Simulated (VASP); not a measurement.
# LiGeN (Cm) in VASP: notebook, part 2 of 2

VASP 6.6.1. The steps go on from the part before.

### Step 3. Born charges and dielectric tensor, PBE

INCAR

```
SYSTEM = LiGeN
PREC     = Accurate       ! precision mode
ENCUT    = 520            ! plane-wave cutoff, eV
EDIFF    = 1E-8           ! SCF threshold, eV
ISMEAR   = 0              ! smearing method
SIGMA    = 0.02           ! smearing width, eV
LREAL    = .FALSE.        ! projectors in reciprocal space
LASPH    = .TRUE.         ! aspherical terms in the spheres
NELM     = 80             ! most SCF steps
ALGO     = Normal         ! electronic algorithm
ISIF     = 2              ! what is computed and relaxed
LWAVE    = .FALSE.        ! write WAVECAR
LCHARG   = .FALSE.        ! write CHGCAR
GGA      = PE             ! functional
LEPSILON = .TRUE.         ! dielectric tensor by DFPT
IBRION   = 8              ! ionic algorithm
KPAR     = 4
```

KPOINTS

```
Automatic mesh
0
G
  10 10 6
  0 0 0
```

POSCAR

```
LiGeN
1.0
    2.6080520000     -1.5060830000      0.0000000000
    2.6080520000      1.5060830000      0.0000000000
   -0.0145420000      0.0000000000      4.7298960000
Li Ge N
1 1 1
Direct
    0.8443320000      0.8443320000      0.0102980000
    0.1758900000      0.1758900000      0.5302760000
    0.5098030000      0.5098030000      0.7430170000
```

Potentials or basis: VASP PAW PBE potentials, release 64 (Li_sv, Ge_d, N).

Launch:

```bash
$ cat potpaw_PBE.64/Li_sv/POTCAR potpaw_PBE.64/Ge_d/POTCAR potpaw_PBE.64/N/POTCAR > POTCAR
$ mpirun -np 4 vasp_std > vasp.out
```

OUTCAR:

```text
SYSTEM = LiGeN
   PREC = Accurate
   ENCUT = 520
   EDIFF = 1E-8
   ISMEAR = 0
   LREAL = .FALSE.
   LASPH = .TRUE.
   NELM = 80
   ISIF = 2
   GGA = PE
   LEPSILON = .TRUE.
   IBRION = 8

 ion  position               nearest neighbor table
   1  0.844  0.844  0.010-   3 2.15   3 2.15   3 2.15
   2  0.176  0.176  0.530-   3 2.01   3 2.01   3 2.01
   3  0.510  0.510  0.743-   2 2.01   2 2.01   2 2.01   1 2.15   1 2.15   1 2.15

  LATTYP: Found a base centered monoclinic cell.
 ALAT       =     5.2161040000
 B/A-ratio  =     0.5774742988
 C/A-ratio  =     0.9067914203
 COS(beta)  =    -0.0030744717

  Lattice vectors:

 A1 = (   2.6080520000,  -1.5060830000,   0.0000000000)
 A2 = (   2.6080520000,   1.5060830000,   0.0000000000)
 A3 = (  -0.0145420000,   0.0000000000,   4.7298960000)

Analysis of symmetry for initial positions (statically):
=====================================================================
 Subroutine PRICEL returns:
 Original cell was already a primitive cell.

 Routine SETGRP: Setting up the symmetry group for a
 base centered monoclinic supercell.

 Subroutine GETGRP returns: Found  2 space group operations
 (whereof  2 operations were pure point group operations)
 out of a pool of  4 trial point group operations.

The static configuration has the point symmetry C_1h.

Analysis of symmetry for dynamics (positions and initial velocities):
=====================================================================
 Subroutine PRICEL returns:
 Original cell was already a primitive cell.

 Routine SETGRP: Setting up the symmetry group for a
 base centered monoclinic supercell.

 Subroutine GETGRP returns: Found  2 space group operations
 (whereof  2 operations were pure point group operations)
 out of a pool of  4 trial point group operations.

The dynamic configuration has the point symmetry C_1h.

 Subroutine INISYM returns: Found  2 space group operations
 (whereof  2 operations are pure point group operations),
 and found     1 'primitive' translations

----------------------------------------------------------------------------------------

                                     Primitive cell

  volume of cell :      37.1575

  direct lattice vectors                    reciprocal lattice vectors
     2.608052000 -1.506083000  0.000000000     0.191713969 -0.331987015  0.000589422
     2.608052000  1.506083000  0.000000000     0.191713969  0.331987015  0.000589422
[... 650 lines left out ...]

 Free energy of the ion-electron system (eV)
  ---------------------------------------------------
  ---------------------------------------------------
  free energy    TOTEN  =        -0.24717008 eV

  energy without entropy =       -0.24717008

------------------------ aborting loop because EDIFF is reached ----------------------------------------

 INTERNAL STRAIN TENSOR  FOR ION    3  DIRECTION 3   (eV/Angst):
 -----------------------------------------------------------------------------
    -3.01609  0.00000 -0.01945
     0.00000 -2.98890  0.00000
     0.00665  0.00000-11.14295

 MACROSCOPIC STATIC DIELECTRIC TENSOR (including local field effects in DFT)
 ------------------------------------------------------
           9.020825     0.000000    -0.001820
           0.000000     9.021894     0.000000
          -0.001984     0.000000     5.769758
 ------------------------------------------------------

 PIEZOELECTRIC TENSOR (including local field effects)  for field in x, y, z        (e  Angst)
          XX          YY          ZZ          XY          YZ          ZX
  --------------------------------------------------------------------------------
  x    -2.18884     2.19674     0.00107     0.00000     0.00000    -2.86915
  y     0.00000     0.00000     0.00000     2.19860    -2.86382     0.00000
  z    -0.63779    -0.64068    -0.86165     0.00000     0.00000     0.00353

 PIEZOELECTRIC TENSOR (including local field effects)  for field in x, y, z        (C/m^2)
          XX          YY          ZZ          XY          YZ          ZX
  --------------------------------------------------------------------------------
  x    -0.94380     0.94720     0.00046     0.00000     0.00000    -1.23714
  y     0.00000     0.00000     0.00000     0.94800    -1.23484     0.00000
  z    -0.27500    -0.27625    -0.37153     0.00000     0.00000     0.00152

 BORN EFFECTIVE CHARGES (including local field effects) (in |e|, cummulative output)
 ---------------------------------------------------------------------------------
 ion    1
    1     1.06006     0.00000     0.00105
    2     0.00000     1.05609     0.00000
    3     0.00016     0.00000     1.56341
 ion    2
    1     2.29207     0.00000    -0.00209
    2     0.00000     2.29331     0.00000
    3    -0.00032     0.00000     0.57134
 ion    3
    1    -3.35213     0.00000     0.00104
    2     0.00000    -3.34939     0.00000
    3     0.00017     0.00000    -2.13475

 INTERNAL STRAIN TENSOR FOR ION    3 for displacements in x,y,z  (eV/Angst):
          X           Y           Z          XY          YZ          ZX
  --------------------------------------------------------------------------------
  x    -0.96690     0.92147    -0.00208     0.00000     0.00000    -5.84445
  y     0.00000     0.00000     0.00000     0.92404    -5.52873     0.00000
  z    -3.01609    -2.98890   -11.14295     0.00000     0.00000    -0.01945

 SECOND DERIVATIVES (NOT SYMMETRIZED)
 ------------------------------------
               1X          1Y          1Z          2X          2Y          2Z          3X          3Y          3Z
  1X    -1.172900    0.000000    0.004910    0.369668    0.000000    0.000894    0.803232    0.000000   -0.005804
  1Y     0.000000   -1.167015    0.000000    0.000000    0.352516    0.000000    0.000000    0.814498    0.000000
  1Z     0.008807    0.000000   -3.683982    0.004640    0.000000    4.451489   -0.013447    0.000000   -0.767506
  2X     0.356695    0.000000    0.006895   -7.284912    0.000000   -0.012965    6.928218    0.000000    0.006070
  2Y     0.000000    0.314050    0.000000    0.000000   -7.194909    0.000000    0.000000    6.880859    0.000000
  2Z     0.004361    0.000000    4.447591   -0.012454    0.000000  -18.372449    0.008093    0.000000   13.924858
  3X     0.771613    0.000000   -0.010341    6.908184    0.000000    0.007676   -7.679797    0.000000    0.002664
  3Y     0.000000    0.801420    0.000000    0.000000    6.904051    0.000000    0.000000   -7.705471    0.000000
  3Z    -0.009470    0.000000   -0.768264    0.004660    0.000000   13.924605    0.004810    0.000000  -13.156341

 Eigenvectors and eigenvalues of the dynamical matrix
 ----------------------------------------------------

   1 f  =   17.050287 THz   107.130115 2PiTHz  568.736365 cm-1    70.514291 meV
             X         Y         Z           dx          dy          dz
      4.403974  0.000000  0.048708     0.000458    0.000000    0.234496
      0.909749  0.000000  2.508150    -0.000329    0.000000   -0.450998
      2.648381  0.000000  3.514393     0.000309   -0.000000    0.861169
[... 43 lines left out ...]
   9 f/i=    0.041050 THz     0.257923 2PiTHz    1.369273 cm-1     0.169768 meV
             X         Y         Z           dx          dy          dz
      4.403974  0.000000  0.048708    -0.000000    0.267582   -0.000000
      0.909749  0.000000  2.508150    -0.000000    0.882684   -0.000000
      2.648381  0.000000  3.514393    -0.000000    0.386353   -0.000000

--------------------------------------------------------------------------------------------------------

 MACROSCOPIC STATIC DIELECTRIC TENSOR IONIC CONTRIBUTION
 ------------------------------------------------------
           9.435904    -0.000000     0.027171
          -0.000000     9.339283     0.000000
           0.027171     0.000000     5.500987
 ------------------------------------------------------

 ELASTIC MODULI CONTR FROM IONIC RELAXATION (kBar)
 Direction    XX          YY          ZZ          XY          YZ          ZX
 --------------------------------------------------------------------------------
 XX         -60.2151    -45.5791   -185.5596      0.0000      0.0000      9.4103
 YY         -45.5791    -64.9418   -195.4026      0.0000     -0.0000     -5.2942
 ZZ        -185.5596   -195.4026   -673.1173      0.0000      0.0000      5.4739
 XY           0.0000      0.0000      0.0000    -13.4687    -23.5566     -0.0000
 YZ           0.0000     -0.0000      0.0000    -23.5566   -272.6079      0.0000
 ZX           9.4103     -5.2942      5.4739     -0.0000      0.0000   -359.5463
 --------------------------------------------------------------------------------

 PIEZOELECTRIC TENSOR IONIC CONTR  for field in x, y, z        (C/m^2)
          XX          YY          ZZ          XY          YZ          ZX
  --------------------------------------------------------------------------------
  x     0.25265    -0.23690     0.00332     0.00000     0.00000     0.45362
  y    -0.00000    -0.00000    -0.00000    -0.25608     0.43920    -0.00000
  z    -0.06635    -0.08520    -0.16723    -0.00000    -0.00000     0.01034
```

Run time: 12 min. Hardware: 4 MPI ranks of Intel Xeon 6975P-C (Granite Rapids), shared host; peak memory 0.65 GiB.

What came out:

| Quantity | Value |
| --- | --- |
| Band gap on the k mesh | 1.27 eV, indirect (least direct gap 2.11 eV) |
| Electronic dielectric tensor (diagonal) | 9.02, 9.02, 5.77 |
| Born charges (mean of the diagonal) | Li +1.23; Ge +1.72; N -2.95 e |
| Highest phonon frequency at Γ, LO-TO splitting left out | 569 cm⁻¹ |

Levels at points of the mesh, in eV from the valence-band top:
```tsv
k point	band 7	band 8	band 9	band 10	band 11	band 12	band 13	band 14	band 15
(0.00, 0.00, 0.00)	-16.36	-6.90	-2.30	-1.02	-1.01	3.65	7.60	8.26	8.26
(0.50, 0.00, 0.00)	-13.89	-8.42	-3.44	-2.60	-0.84	1.27	5.22	6.20	8.29
(0.50, 0.50, 0.00)	-13.89	-8.42	-3.43	-2.60	-0.84	1.29	5.21	6.15	8.28
(0.00, 0.00, 0.50)	-16.33	-7.58	-1.00	-1.00	-0.24	2.62	7.11	8.47	8.47
(0.50, 0.00, 0.50)	-13.86	-8.35	-4.14	-2.55	-1.22	2.39	5.33	7.47	8.93
(0.50, 0.50, 0.50)	-13.86	-8.34	-4.14	-2.55	-1.21	2.37	5.35	7.46	8.99
```

Phonon frequencies in cm⁻¹ (negative: imaginary):
| q point | frequencies |
| --- | --- |
| (0.000, 0.000, 0.000) | -1 -1 0 214 215 379 419 420 569 |

Electronic dielectric tensor:
```
9.02 0.00 0.00
0.00 9.02 0.00
0.00 0.00 5.77
```

Born effective charge tensors (e):
atom 1, Li
```
1.06 0.00 0.00
0.00 1.06 0.00
0.00 0.00 1.56
```
atom 2, Ge
```
2.29 0.00 0.00
0.00 2.29 0.00
0.00 0.00 0.57
```
atom 3, N
```
-3.35  0.00  0.00
 0.00 -3.35  0.00
 0.00  0.00 -2.13
```

 A k mesh can miss the band edges.
